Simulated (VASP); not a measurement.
VASP input:

**POSCAR**
```
Ag
1
    2.9223000000     0.0000000000     0.0000000000
   -1.4611500000     2.5307860000     0.0000000000
    0.0000000000     0.0000000000     4.7016600000
Ag
2
Direct
  0.3333330000   0.6666670000   0.2500000000
  0.6666670000   0.3333330000   0.7500000000
```

### KPOINTS
```
Automatic mesh
0
Gamma
2 2 2
0 0 0
```

**INCAR**
```
SYSTEM = Ag
PREC = Accurate
ENCUT = 400
EDIFF = 1E-6
NELM = 25
ALGO = VeryFast
LREAL = .FALSE.
LASPH = .TRUE.
ISMEAR = 1
SIGMA = 0.1
GGA = PE
LMAXMIX = 4
LWAVE = .FALSE.
LCHARG = .FALSE.
ISIF = 2
HFSCREEN = 0.2
AEXX = 0.25
LHFCALC = .TRUE.
PRECFOCK = Fast
ISYM = 3
```

POTCAR, in this order: Ag (PBE.64 set). Program: vasp_std.

The run wrote:

File standard output:
```
 POSCAR found type information on POSCAR Ag
 POSCAR found :  1 types and       2 ions
 Reading from existing POTCAR
 Reading from existing POTCAR
 LDA part: xc-table for (Slater+PW92), standard interpolation
 POSCAR, INCAR and KPOINTS ok, starting setup
 WAVECAR not read
 entering main loop
       N       E                     dE             d eps       ncg     rms          rms(c)
RMM:   1    -0.168362719154E+04   -0.16836E+04   -0.80692E+03    60   0.106E+03
RMM:   2    -0.184320905432E+04   -0.15958E+03   -0.17390E+03    60   0.287E+02
RMM:   3    -0.186801866192E+04   -0.24810E+02   -0.31208E+02    60   0.983E+01
RMM:   4    -0.187034607998E+04   -0.23274E+01   -0.40617E+01    60   0.403E+01
RMM:   5    -0.186789188497E+04    0.24542E+01   -0.10389E+01    60   0.141E+01
RMM:   6    -0.186747815143E+04    0.41373E+00   -0.30999E+01    60   0.149E+01
RMM:   7    -0.186813161984E+04   -0.65347E+00   -0.93283E+00    60   0.642E+00
RMM:   8    -0.186718487124E+04    0.94675E+00   -0.18185E+01    60   0.917E+00
RMM:   9    -0.186738184994E+04   -0.19698E+00   -0.54341E+00   169   0.749E+00
RMM:  10    -0.186751121950E+04   -0.12937E+00   -0.18215E+00   166   0.478E+00
RMM:  11    -0.186752126263E+04   -0.10043E-01   -0.16834E+00   173   0.449E+00
RMM:  12    -0.186752874599E+04   -0.74834E-02   -0.16906E+00   183   0.447E+00    0.181E+01
RMM:  13     0.851162418936E+02    0.19526E+04   -0.58599E+01   240   0.665E+01    0.127E+01
RMM:  14     0.833281948087E+02   -0.17880E+01   -0.14520E+01   231   0.317E+01    0.168E+00
RMM:  15     0.862400578281E+02    0.29119E+01   -0.24815E+00   182   0.746E+00    0.773E-01
RMM:  16     0.860750670053E+02   -0.16499E+00   -0.23396E+00   181   0.572E+00    0.400E-01
RMM:  17     0.860678570566E+02   -0.72099E-02   -0.23923E+00   187   0.560E+00    0.369E-01
RMM:  18     0.860666795215E+02   -0.11775E-02   -0.23774E+00   188   0.565E+00    0.480E-01
RMM:  19     0.860666926923E+02    0.13171E-04   -0.24544E+00   192   0.593E+00    0.728E-01
RMM:  20     0.860734180469E+02    0.67254E-02   -0.25200E+00   196   0.629E+00    0.800E-01
RMM:  21     0.860805900994E+02    0.71721E-02   -0.25181E+00   196   0.648E+00    0.690E-01
RMM:  22     0.860796033639E+02   -0.98674E-03   -0.24745E+00   197   0.628E+00    0.463E-01
RMM:  23     0.860748965113E+02   -0.47069E-02   -0.24117E+00   193   0.598E+00    0.259E-01
RMM:  24     0.860730168437E+02   -0.18797E-02   -0.23865E+00   195   0.567E+00    0.132E-01
RMM:  25     0.860714204174E+02   -0.15964E-02   -0.23752E+00   197   0.556E+00

 -----------------------------------------------------------------------------
|                                                                             |
|           W    W    AA    RRRRR   N    N  II  N    N   GGGG   !!!           |
|           W    W   A  A   R    R  NN   N  II  NN   N  G    G  !!!           |
|           W    W  A    A  R    R  N N  N  II  N N  N  G       !!!           |
|           W WW W  AAAAAA  RRRRR   N  N N  II  N  N N  G  GGG   !            |
|           WW  WW  A    A  R   R   N   NN  II  N   NN  G    G                |
|           W    W  A    A  R    R  N    N  II  N    N   GGGG   !!!           |
|                                                                             |
|     The electronic self-consistency was not achieved in the given           |
|     number of steps (NELM). The forces and other quantities evaluated       |
|     might not be reliable so examine the results carefully. If you find     |
|     spurious results, we suggest increasing NELM, if you were close to      |
|     convergence or switching to a different ALGO or adjusting the           |
|     density mixing parameters otherwise.                                    |
|                                                                             |
 -----------------------------------------------------------------------------

   1 F= 0.86071420E+02 E0= 0.86075017E+02  d E =-.107907E-01
```

OUTCAR:
```
------------------------ aborting loop EDIFF was not reached (unconverged)  ----------------------------
  FORCE on cell =-STRESS in cart. coord.  units (eV):
  Direction    XX          YY          ZZ          XY          YZ          ZX
  --------------------------------------------------------------------------------------
  Total      -75.5569187    -75.5569165    -78.8890244      0.0000000      0.0000000      0.0000000
  in kB    -3481.3956281  -3481.3955250  -3634.9272775      0.0000000      0.0000000      0.0000000
  external PRESSURE =   -3532.5728102 kB  Pullay stress =       0.0000000 kB
  volume of cell :       34.77
      direct lattice vectors                 reciprocal lattice vectors
     2.922300000  0.000000000  0.000000000     0.342196215  0.197567080  0.000000000
    -1.461150000  2.530786000  0.000000000     0.000000000  0.395134160  0.000000000
     0.000000000  0.000000000  4.701660000     0.000000000  0.000000000  0.212690837
 POSITION                                       TOTAL-FORCE (eV/Angst)
 -----------------------------------------------------------------------------------
     -0.00000      1.68719      1.17542        -0.000000      0.000000     -0.000000
      1.46115      0.84359      3.52625         0.000000     -0.000000      0.000000
 -----------------------------------------------------------------------------------
    total drift:                                0.000567      0.000965     -0.013829
  FREE ENERGIE OF THE ION-ELECTRON SYSTEM (eV)
  ---------------------------------------------------
  free  energy   TOTEN  =        86.0714204174 eV

  energy  without entropy=       86.0822111462  energy(sigma->0) =       86.07501733

  exchange ACFDT corr.  =        -0.08758337  see jH, gK, PRB 81, 115126
```
(Selected blocks of OUTCAR.)

Read input and log: which fault does this run have?
A) MAGMOM holds more values than there are atoms
B) a hybrid functional was run with ALGO = VeryFast
C) the lattice vectors form a left-handed set
D) LDA potentials were taken and GGA is not set, so the run is LDA and not PBE

B, a hybrid functional was run with ALGO = VeryFast. The run did not converge; its last values are not results. Against the sound run, the energy per atom (σ→0) rises by 44.788 eV/atom; the pressure decreases by 364.33 GPa.

To mend it, set ALGO = Normal.

The mended run (HSE06 screened hybrid, plane waves, VASP's PBE PAW potentials (set 64)) converges, and its OSZICAR ends with
```
   1 F= -.35040934E+01 E0= -.35013134E+01  d E =-.833997E-02
```

The structure comes from a computed database's Ag entry (P6_3/mmc); how it stands against other phases isn't given here. The cell was not relaxed at this level.
